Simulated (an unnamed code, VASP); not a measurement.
## MoS2 (2H-MoS2 monolayer) in two plane-wave programs

Wanted: the spread between two codes on one cell, functional and k mesh.

Method: plane waves, with VASP 6.6.1 beside it; band structure at PBE with D3(BJ), spin-orbit coupling, in the unnamed code.

## (1) The starting structure

The cell holds 3 atoms: 1 Mo and 2 S. Cell: a = 3.151 Å, b = 3.151 Å, c = 22.000 Å, α = 90.0°, β = 90.0°, γ = 120.0°. Vacuum lies along c.

## (2) the unnamed code: band structure, PBE with D3(BJ), spin-orbit coupling

The unnamed code runs on its fully relativistic PAW (standard-fr) files.

The same path points are solved in both programs, so levels can be compared one by one.

input.yaml reads:

```yaml
crystal:
  lattice:
    - [3.1510679983, 0.0, 0.0]
    - [-1.5755339991, 2.7289049355, 0.0]
    - [0.0, 0.0, 22.0]
  atoms:
    - { symbol: Mo, position: [0.3333333333, 0.6666666667, 0.5] }
    - { symbol: S, position: [0.6666666667, 0.3333333333, 0.4286452981] }
    - { symbol: S, position: [0.6666666667, 0.3333333333, 0.5713547019] }
hamiltonian:
  xc: pbe
  pseudopotentials: { kind: paw_fr }
  dispersion: d3bj
magnetization:
  noncollinear: true
  spin_orbit: true
kpoints:
  mp_grid: { grid: [12, 12, 1] }
  band_path:
    path:
      - [0.0, 0.0, 0.0]
      - [0.03846, 0.0, 0.0]
      - [0.07692, 0.0, 0.0]
      - [0.15385, 0.0, 0.0]
      - [0.19231, 0.0, 0.0]
      - [0.26923, 0.0, 0.0]
      - [0.30769, 0.0, 0.0]
      - [0.34615, 0.0, 0.0]
      - [0.42308, 0.0, 0.0]
      - [0.46154, 0.0, 0.0]
      - [0.5, 0.0, 0.0]
      - [0.48718, 0.02564, 0.0]
      - [0.47436, 0.05128, 0.0]
      - [0.44872, 0.10256, 0.0]
      - [0.4359, 0.12821, 0.0]
      - [0.41026, 0.17949, 0.0]
      - [0.39744, 0.20513, 0.0]
      - [0.37179, 0.25641, 0.0]
      - [0.35897, 0.28205, 0.0]
      - [0.34615, 0.30769, 0.0]
      - [0.33333, 0.33333, 0.0]
      - [0.30769, 0.30769, 0.0]
      - [0.25641, 0.25641, 0.0]
      - [0.23077, 0.23077, 0.0]
      - [0.20513, 0.20513, 0.0]
      - [0.15385, 0.15385, 0.0]
      - [0.12821, 0.12821, 0.0]
      - [0.07692, 0.07692, 0.0]
      - [0.05128, 0.05128, 0.0]
      - [0.0, 0.0, 0.0]
    npoints: 1
scf:
  occupations: { method: gaussian, width: 0.03 }
  n_extra_bands: 14
efield:
  axis: 3
  dipole_correction: true
  ramp_width: 0.04
output:
  forces: true
  eigenvalues: true
```

The run is started by

```sh
$ dft run input.yaml --threads 4 --pin off --max-ram 9216MiB --backend cpu --events-out ev --progress --plain --runs-dir out
```

Numbers of over 12 decimals in the logs are rounded to 6 here.

The log of the run:

```text
scf.n_extra_bands = 14 over 26 filled bands (N_el = 26.0): the run solves 40 bands
Engine: dft, aarch64-unknown-linux-gnu
Pseudopotentials: kind: paw_fr
Pseudopotential: Mo, paw_fr, valence charge 14, recommended cutoff 420 eV (normal), Mo.paw#standard-fr
Pseudopotential: S, paw_fr, valence charge 6, recommended cutoff 420 eV (normal), S.paw#standard-fr
Functional definition: PBE
  parameter kappa = 0.804
  parameter beta = 0.066725
  exchange = pbe_x(kappa = kappa, mu = beta*pi^2/3)
  correlation = pbe_c(beta = beta)
non-collinear run that drives no moment, with spin-orbit: no starting moment large enough to seed its density (crystal.atoms[].spin), no starting occupations that ask for one, no magnetisation constraint and no magnetic field, so the semilocal B_xc is pinned to zero
Crystal: 3 atoms, lattice volume = 189.177 Å³
Basis set: ecut = 420 eV, 3637 PW (Γ), exchange–correlation on 48×48×300 points (8 copies of the dense FFT grid, shifted against one another)
Bands: 40, of which v1, the nominal top of the filled ones, is band 26 counted from 1 (25 counted from 0)
Symmetry: 6 space group operations + 6 with time reversal
k-points: 19 of 144 (time reversal used)
Projection manifold: j_resolved (fully-relativistic pseudo-atomic orbitals)
Non-local potential: Mo, projectors of the file, l = 0: 3, l = 1: 4, l = 2: 4, l = 3: 2
Non-local potential: S, projectors of the file, l = 0: 2, l = 1: 4, l = 2: 4
PAW form: soft (Blöchl's): semilocal exchange-correlation on the pseudo side does not see the compensation charge
PAW one-centre angular grid: Mo, 590 points (default); XC on 64 Gauss nodes
PAW one-centre angular grid: S, 110 points (default); XC on 64 Gauss nodes
Initial density: superposition of atomic densities (neutral atoms: chi_scale 0, normalization atom)
Initial wavefunctions: pseudopotential atomic-orbital guess
Functional: x = pbe(κ = 0.804, μ = 0.219515), c = pbe(β = 0.066725)
SCF iter   1: F=—  HF=-6766.384835 eV  |F-HF|=—  |Δ(HF+E_count)|=         —  Δρ=4.70e-2  dr2=6.35e0  dr2_m=0.00e0 (ungated)  ethr=3.10e-3  |M|=0.00e0 ∫|m|=0.00e0 μB  |m|>n=0.0e0 m-floor=0.0e0 τ_xc=0.0e0  β_m=0.30  p=0.000 e·Å  D=3.10e-14 V/Å  ΔV_dip=-0.00 eV  dr2_dipole=3.95e-7  V_vac-E_F(+/−)=5.22/5.22 eV  ⟨swp⟩=12.9  Hψ=5494  notcnv=0  defer=4
efield: sawtooth ramp at fractional position 0.9800 (placed from the atoms, in the widest stretch of the axis that holds none; the zero of the levels goes with the place), width 0.0400; the density the first Hamiltonian is built on has a dipole p = 0.000 e·Å; the dipole correction subtracts the counter field D = 3.10e-14 V/Å, which shifts the + side's vacuum level by -0.00 eV against the − side's; the planar-averaged density in the ramp window peaks in size at 1.7e-6 e/Å³
preconditioner: auto → none  [insulator: Δε(μ)=1.687 eV  Ē_g=10.698 eV  σ=0.030 eV  W_gap=1.00  n_scr=12 (ndim 8)  ℏωp=11.5 eV  f_vac=0.681  D(μ)=0.00/eV (n_scr^D=0)  ε∞_Penn≈2.1]
SCF iter   2: F=—  HF=-6765.500462 eV  |F-HF|=—  |Δ(HF+E_count)|=   8.84e-1  Δρ=2.37e-2  dr2=3.69e0  dr2_m=0.00e0 (ungated)  ethr=3.10e-3  |M|=0.00e0 ∫|m|=0.00e0 μB  |m|>n=0.0e0 m-floor=0.0e0 τ_xc=0.0e0  β_m=0.26  p=-0.000 e·Å  D=-2.61e-4 V/Å  ΔV_dip=0.01 eV  dr2_dipole=3.05e-6  V_vac-E_F(+/−)=6.81/6.81 eV  ⟨swp⟩=4.1  Hψ=1939  notcnv=0  defer=114
SCF iter   3: F=—  HF=-6765.030146 eV  |F-HF|=—  |Δ(HF+E_count)|=   4.70e-1  Δρ=1.57e-2  dr2=4.46e-1  dr2_m=0.00e0 (ungated)  ethr=3.10e-3  |M|=0.00e0 ∫|m|=0.00e0 μB  |m|>n=0.0e0 m-floor=0.0e0 τ_xc=0.0e0  β_m=0.30  p=0.000 e·Å  D=1.50e-4 V/Å  ΔV_dip=-0.00 eV  dr2_dipole=1.80e-6  V_vac-E_F(+/−)=5.09/5.09 eV  ⟨swp⟩=3.1  Hψ=1428  notcnv=0  defer=114
SCF iter   4: F=—  HF=-6764.947654 eV  |F-HF|=—  |Δ(HF+E_count)|=   8.25e-2  Δρ=6.68e-3  dr2=3.91e-2  dr2_m=0.00e0 (ungated)  ethr=1.72e-3  |M|=0.00e0 ∫|m|=0.00e0 μB  |m|>n=0.0e0 m-floor=0.0e0 τ_xc=0.0e0  β_m=0.48  p=-0.001 e·Å  D=-5.67e-4 V/Å  ΔV_dip=0.01 eV  dr2_dipole=2.00e-5  V_vac-E_F(+/−)=5.07/5.06 eV  ⟨swp⟩=2.4  Hψ=1094  notcnv=0  defer=114
SCF iter   5: F=—  HF=-6764.945685 eV  |F-HF|=—  |Δ(HF+E_count)|=   1.97e-3  Δρ=1.95e-3  dr2=2.07e-2  dr2_m=0.00e0 (ungated)  ethr=1.50e-4  |M|=0.00e0 ∫|m|=0.00e0 μB  |m|>n=0.0e0 m-floor=0.0e0 τ_xc=0.0e0  β_m=0.33  p=0.008 e·Å  D=7.59e-3 V/Å  ΔV_dip=-0.17 eV  dr2_dipole=3.82e-3  V_vac-E_F(+/−)=4.89/5.06 eV  ⟨swp⟩=2.4  Hψ=1154  notcnv=0  defer=114
SCF iter   6: F=—  HF=-6764.943813 eV  |F-HF|=—  |Δ(HF+E_count)|=   1.87e-3  Δρ=1.03e-3  dr2=3.06e-3  dr2_m=0.00e0 (ungated)  ethr=7.95e-5  |M|=0.00e0 ∫|m|=0.00e0 μB  |m|>n=0.0e0 m-floor=0.0e0 τ_xc=0.0e0  β_m=0.34  p=-0.002 e·Å  D=-1.46e-3 V/Å  ΔV_dip=0.03 eV  dr2_dipole=1.18e-4  V_vac-E_F(+/−)=4.99/4.96 eV  ⟨swp⟩=2.3  Hψ=892  notcnv=0  defer=114
SCF iter   7: F=—  HF=-6764.943510 eV  |F-HF|=—  |Δ(HF+E_count)|=   3.04e-4  Δρ=2.89e-4  dr2=1.04e-4  dr2_m=0.00e0 (ungated)  ethr=1.18e-5  |M|=0.00e0 ∫|m|=0.00e0 μB  |m|>n=0.0e0 m-floor=0.0e0 τ_xc=0.0e0  β_m=0.55  p=-0.000 e·Å  D=-3.01e-4 V/Å  ΔV_dip=0.01 eV  dr2_dipole=6.20e-6  V_vac-E_F(+/−)=4.99/4.98 eV  ⟨swp⟩=2.7  Hψ=944  notcnv=0  defer=114
SCF iter   8: F=—  HF=-6764.943500 eV  |F-HF|=—  |Δ(HF+E_count)|=   9.95e-6  Δρ=7.00e-5  dr2=1.45e-5  dr2_m=0.00e0 (ungated)  ethr=4.02e-7  |M|=0.00e0 ∫|m|=0.00e0 μB  |m|>n=0.0e0 m-floor=0.0e0 τ_xc=0.0e0  β_m=0.55  p=0.000 e·Å  D=4.42e-5 V/Å  ΔV_dip=-0.00 eV  dr2_dipole=5.11e-7  V_vac-E_F(+/−)=4.98/4.98 eV  ⟨swp⟩=2.5  Hψ=1222  notcnv=0  defer=114
SCF iter   9: F=—  HF=-6764.943439 eV  |F-HF|=—  |Δ(HF+E_count)|=   6.10e-5  Δρ=2.05e-5  dr2=8.97e-7  dr2_m=0.00e0 (ungated)  ethr=5.56e-8  |M|=0.00e0 ∫|m|=0.00e0 μB  |m|>n=0.0e0 m-floor=0.0e0 τ_xc=0.0e0  β_m=0.61  p=0.000 e·Å  D=4.25e-5 V/Å  ΔV_dip=-0.00 eV  dr2_dipole=7.62e-8  V_vac-E_F(+/−)=4.98/4.98 eV  ⟨swp⟩=2.3  Hψ=1033  notcnv=0  defer=114
SCF iter  10: F=-6764.943439 eV  HF=-6764.943439 eV  |F-HF|=1.78e-8  |Δ(HF+E_count)|=   3.83e-8  Δρ=4.71e-6  dr2=3.19e-8  dr2_m=0.00e0 (ungated)  ethr=3.85e-10  |M|=0.00e0 ∫|m|=0.00e0 μB  |m|>n=0.0e0 m-floor=0.0e0 τ_xc=0.0e0  p=-0.000 e·Å  D=-1.74e-5 V/Å  ΔV_dip=0.00 eV  dr2_dipole=4.80e-9  V_vac-E_F(+/−)=4.98/4.98 eV  ⟨swp⟩=15.7  Hψ=5132  notcnv=0
SCF 1 converged in 10 iterations: F = -6764.943439 eV  dr2 = 3.19e-8
  greatest PAW one-centre occupation: 0.998 electrons in one spin orbital (limit 2), on the Mo atom at site 0 (counted from 0), in its partial waves of l = 0
NSCF: frozen V_eff on 30 k-points
efield: sawtooth ramp at fractional position 0.9800 (kept from the solve that this one continues, or follows in the run), width 0.0400; the density the first Hamiltonian is built on has a dipole p = -0.000 e·Å; the dipole correction subtracts the counter field D = -1.74e-5 V/Å, which shifts the + side's vacuum level by +0.00 eV against the − side's; the planar-averaged density in the ramp window peaks in size at 2.1e-6 e/Å³
SCF converged after 10 iterations
Magnetization: |M| = 0.0000 μB,  M = (+0.0000, +0.0000, +0.0000) μB
Absolute magnetization: 0.0000 μB (∫|m|)
  site 0: m = (+0.0000, +0.0000, +0.0000) μB, |m| = 0.0000 μB  (R = 0.99 Å)
  site 1: m = (+0.0000, +0.0000, +0.0000) μB, |m| = 0.0000 μB  (R = 0.99 Å)
  site 2: m = (+0.0000, +0.0000, +0.0000) μB, |m| = 0.0000 μB  (R = 0.99 Å)
Free energy (F): -6764.943439 eV
Harris-Foulkes:  -6764.943439 eV  (|F-HF|=1.78e-8)
Internal energy: -6764.943439 eV  (E = F + TS)
E sigma→0 (E₀):  -6764.943439 eV
Fermi energy:    -0.411990 eV
Dipole field:    D = 0.000078 V/Å  (p = 0.000082 e·Å, saw-weighted, corrected)
Work function:   Φ+ = 4.9814 eV   Φ− = 4.9831 eV
Levels:          The Fermi level and band energies are counted from a zero that moves with the ramp; work functions are not
--- Per-component energies (eV) ---
  E_band       = -457.113659
  E_kinetic    = 656.248422
  E_local      = -18534.637502  (includes V_loc(G=0)·N_el)
  E_nonlocal   = 198.767686
  E_hartree    = 8890.419062
  E_xc         = -378.541231
  E_vxc        = -405.041276  (∫ρ·V_xc dr)
  E_paw        = -4402.515442  (= ΣΔE_a)
  E_vpaw       = -153.285573  (= ΣTr[D̂ρ^β])
  E_aug_tail   = 0.000041  (compensation charges beyond the density's cutoff)
  E_efield     = 0.000000  (sawtooth field / dipole correction)
  E_vefield    = 0.000000  (∫n·V_field dr)
  E_ewald      = 6806.275047
  E_disp       = -0.959521  (pairwise vdW)
  E_smearing   = -0.000000  (= −TS)
  E_closure    = 0.000000  (closes the sum)
  Σ components = -6764.943439   (vs F -6764.943439, Δ=0.00e0)
--- Forces (eV/Å), atoms counted from 1 ---
  atom   1  Mo    -0.00000000    -0.00000000     0.00003966
  atom   2  S      0.00000000     0.00000000     0.02473213
  atom   3  S      0.00000000     0.00000000    -0.02475526
  max |Σ_I F_I| component: 1.65e-5 eV/Å
--- Band table (eV; the first three rows and the last of 19) ---
  k-point 0: bands = [... 22 lower, -2.7384, -2.7384, -1.4375, -1.4375, 1.4581, 1.4581, 1.5377, 1.5377, ... 10 higher]
  k-point 1: bands = [... 22 lower, -2.5039, -2.5039, -1.4798, -1.4798, 1.3500, 1.3500, 1.4380, 1.4380, ... 10 higher]
  k-point 2: bands = [... 22 lower, -2.4399, -2.4399, -1.6911, -1.6911, 0.9534, 0.9534, 1.2956, 1.2956, ... 10 higher]
  k-point 18: bands = [... 22 lower, -3.5672, -3.5439, -1.4146, -1.2681, 0.4441, 0.4468, 1.6642, 1.6967, ... 10 higher]
```

Wall time 25 s (4 threads of Arm Neoverse V1, shared host); peak memory 0.99 GiB; 96 s of CPU time.

In the SCF lines HF is the Harris–Foulkes energy and dr2 the Hartree energy of the density residual, in eV; the loop may stop once dr2 is under the threshold and the program's other checks hold. Hψ counts applications of the Hamiltonian.

## (3) VASP: band structure, PBE with D3(BJ), spin-orbit coupling

The same cell, functional, mesh and smearing now go to VASP, with its own data sets and cutoff.

Lines of VASP's logs that name or quote its potential files are left out.

INCAR reads:

```
SYSTEM = MoS2
PREC = Normal
ENCUT = 350
EDIFF = 1E-06
NELM = 120
ISMEAR = 0
SIGMA = 0.03
LREAL = .FALSE.
ALGO = Fast
GGA = PE
IVDW = 12
LNONCOLLINEAR = .TRUE.
MAGMOM = 0 0 0 0 0 0 0 0 0
NBANDS = 30
GGA_COMPAT = .FALSE.
LASPH = .TRUE.
LSORBIT = .TRUE.
LMAXMIX = 4
LWAVE = .FALSE.
LCHARG = .FALSE.
KPAR = 4
IDIPOL = 3
LDIPOL = .TRUE.
DIPOL = 0.5 0.5 0.5
```

POSCAR reads:

```
MoS2
1.0
    3.1510679983      0.0000000000      0.0000000000
   -1.5755339991      2.7289049355      0.0000000000
    0.0000000000      0.0000000000     22.0000000000
Mo S
1 2
Direct
    0.3333333333      0.6666666667      0.5000000000
    0.6666666667      0.3333333333      0.4286452981
    0.6666666667      0.3333333333      0.5713547019
```

KPOINTS reads:

```
Automatic mesh
0
Gamma
12 12 1
0 0 0
```

KPOINTS_OPT reads:

```
Line mode
14
Line-mode
Reciprocal
  0.00000000   0.00000000   0.00000000 GAMMA
  0.50000000   0.00000000   0.00000000 M

  0.50000000   0.00000000   0.00000000 M
  0.33333333   0.33333333   0.00000000 K

  0.33333333   0.33333333   0.00000000 K
  0.00000000   0.00000000   0.00000000 GAMMA
```

Potentials, in the order of the species: Mo and S (PBE family, release 64).

The run is started by

```sh
$ mpirun -np 4 vasp_ncl
```

The log of the run:

```text
[banner, memory and clock lines left out]
running    4 mpi-ranks, on    1 nodes
 distrk:  each k-point on    1 cores,    4 groups
 distr:  one band on    1 cores,    1 groups

 POSCAR found type information on POSCAR MoS
 POSCAR found :  2 types and       3 ions
 LDA part: xc-table for (Slater+PW92), standard interpolation
 POSCAR, INCAR and KPOINTS ok, starting setup
 FFT: planning ... GRIDC
 FFT: planning ... GRID_SOFT
 FFT: planning ... GRID
 WAVECAR not read
 entering main loop
       N       E                     dE             d eps       ncg     rms          rms(c)
DAV:   1     0.116926988645E+03    0.11693E+03   -0.50694E+03  1884   0.654E+02
DAV:   2    -0.845923426178E+01   -0.12539E+03   -0.11802E+03  2776   0.168E+02
DAV:   3    -0.229864969812E+02   -0.14527E+02   -0.14337E+02  2468   0.657E+01
DAV:   4    -0.233349113539E+02   -0.34841E+00   -0.34684E+00  2360   0.121E+01
DAV:   5    -0.233438807036E+02   -0.89693E-02   -0.89665E-02  2396   0.191E+00    0.260E+01
RMM:   6    -0.221621697631E+02    0.11817E+01   -0.41697E+00  2012   0.110E+01    0.891E+00
RMM:   7    -0.219351327959E+02    0.22704E+00   -0.11012E+00  2010   0.643E+00    0.722E+00
RMM:   8    -0.218135562236E+02    0.12158E+00   -0.63207E-01  2102   0.467E+00    0.147E+00
RMM:   9    -0.218049239298E+02    0.86323E-02   -0.74390E-02  2217   0.222E+00    0.433E-01
RMM:  10    -0.218036512963E+02    0.12726E-02   -0.13504E-02  2228   0.777E-01    0.302E-01
RMM:  11    -0.218029155085E+02    0.73579E-03   -0.26547E-03  2296   0.349E-01    0.145E-01
RMM:  12    -0.218030845964E+02   -0.16909E-03   -0.85330E-04  2507   0.169E-01    0.588E-02
RMM:  13    -0.218030242235E+02    0.60373E-04   -0.25628E-04  2149   0.102E-01    0.546E-02
RMM:  14    -0.218030249190E+02   -0.69548E-06   -0.12295E-04  2328   0.639E-02    0.354E-02
RMM:  15    -0.218030394535E+02   -0.14534E-04   -0.27923E-05  2248   0.349E-02    0.186E-02
RMM:  16    -0.218033269448E+02   -0.28749E-03   -0.30814E-04  2914   0.699E-02    0.309E-02
RMM:  17    -0.218033767107E+02   -0.49766E-04   -0.12086E-05  2160   0.206E-02    0.164E-02
RMM:  18    -0.218034243207E+02   -0.47610E-04   -0.27897E-06  2217   0.957E-03    0.874E-03
RMM:  19    -0.218034637300E+02   -0.39409E-04   -0.22062E-05  2688   0.202E-02    0.174E-03
RMM:  20    -0.218034797191E+02   -0.15989E-04   -0.10612E-06  1727   0.686E-03    0.385E-03
RMM:  21    -0.218034824075E+02   -0.26884E-05   -0.28785E-07  1455   0.345E-03    0.271E-03
RMM:  22    -0.218034876277E+02   -0.52202E-05   -0.72927E-07  1640   0.397E-03    0.598E-04
RMM:  23    -0.218034881612E+02   -0.53349E-06   -0.93561E-08  1219   0.209E-03
   1 F= -.22762932E+02 E0= -.22762932E+02  d E =-.653674E-17  mag=    -0.0000     0.0000     0.0000
 Start KPOINTS_OPT (optional k-point list driver)
k-point batch [1-31\42]
       N       E                     dE             ncg
DAV:   1    -0.758963290107E+02   -0.13455E+05     1868
DAV:   2    -0.395405114845E+04   -0.38782E+04     2842
DAV:   3    -0.436365384879E+04   -0.40960E+03     2410
DAV:   4    -0.437233912774E+04   -0.86853E+01     2280
DAV:   5    -0.437255215024E+04   -0.21302E+00     2410
DAV:   6    -0.437255922463E+04   -0.70744E-02     2388
DAV:   7    -0.437255949189E+04   -0.26726E-03     2484
DAV:   8    -0.437255950532E+04   -0.13426E-04     2214
DAV:   9    -0.437255950598E+04   -0.66277E-06     1574
k-point batch [32-42\42]
       N       E                     dE             ncg
DAV:   1     0.113535252232E+05   -0.23884E+04      676
DAV:   2     0.101396185332E+05   -0.12139E+04      986
DAV:   3     0.998407040288E+04   -0.15555E+03      874
DAV:   4     0.997969878495E+04   -0.43716E+01      836
DAV:   5     0.997958498613E+04   -0.11380E+00      812
DAV:   6     0.997958110681E+04   -0.38793E-02      862
DAV:   7     0.997958096268E+04   -0.14413E-03      832
DAV:   8     0.997958095467E+04   -0.80069E-05      800
DAV:   9     0.997958095426E+04   -0.41411E-06      584
```

(Continued in part 2 of 2.)

[Lines on the potential files, build, host, timing and source positions are cut from VASP's logs without a mark.]

[Logs are printed without paths, hosts, clocks, repeated set-up lines and the standing remarks that a program may print on its own settings, such as how far it seeks lower states.]

[Hosts, paths, dates, database ids (printed as entryN), source tags and the programs' standing remarks are cut or masked in the printed files.]
